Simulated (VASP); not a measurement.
## LaYN$_{2}$ (ordered alloy on wurtzite lattice): one LDA single-point calculation in two programs

```xyz
4
Lattice="4.0516 0.0000 0.0000 -2.0258 3.5087 0.0000 0.0000 0.0000 5.5434" Properties=species:S:1:pos:R:3 pbc="T T T"
Y     0.0000    2.3392   -0.1289
La    2.0258    1.1696    2.5769
N     0.0000    2.3392    2.1253
N     2.0258    1.1696    5.1277
```

The two codes use different PAW datasets and cutoffs. VASP's cell holds 32 valence electrons and the unnamed code's 32. LDA means the Perdew–Zunger form with relativistic exchange in VASP and the Perdew–Wang form in the unnamed code. The unnamed code's stress includes a Pulay correction; VASP's doesn't.

Cutoffs: 520 eV in VASP, 420 eV in the unnamed code. k meshes: 12×12×6 and 12×12×6.

```tsv
	VASP	unnamed code
gap between bands v and c	1.73 eV	1.72 eV
least direct gap	1.82 eV	1.82 eV
pressure	-5.2 GPa	-5.2 GPa
largest force	0.13 eV/Å	0.14 eV/Å
```

Band v is the last that the valence electrons fill when counted band by band, and c is the next. Levels in eV from the top of v, the unnamed code:

```csv
point,v−1,v,c,c+1
Γ,-0.96,-0.10,1.72,3.32
M,-0.16,-0.15,2.25,2.94
K,-0.26,-0.25,2.05,2.63
A,-1.54,-1.48,2.81,3.51
L,-0.67,-0.27,3.04,3.29
H,-0.98,0.00,2.48,2.64
```

VASP:

```
point    v−1      v     c   c+1
    Γ  -0.95  -0.09  1.73  3.31
    M  -0.16  -0.14  2.25  2.94
    K  -0.26  -0.25  2.05  2.63
    A  -1.54  -1.47  2.81  3.51
    L  -0.67  -0.27  3.04  3.29
    H  -0.98   0.00  2.48  2.63
```

Forces (eV/Å), VASP:

| atom | Fx | Fy | Fz |
| --- | --- | --- | --- |
| Y | 0.000 | 0.000 | 0.129 |
| La | 0.000 | 0.000 | -0.006 |
| N | 0.000 | 0.000 | -0.104 |
| N | 0.000 | 0.000 | -0.019 |

unnamed code:

| atom | Fx | Fy | Fz |
| --- | --- | --- | --- |
| Y | 0.000 | 0.000 | 0.141 |
| La | 0.000 | 0.000 | -0.007 |
| N | 0.000 | 0.000 | -0.116 |
| N | 0.000 | 0.000 | -0.018 |

The LDA single point behind this (4 atoms in its input) needed 4 min on one MPI rank of Intel Xeon Platinum 8488C. Launch command: `mpirun -np 1 vasp_std`. The host was shared with other jobs, which can slow a run.
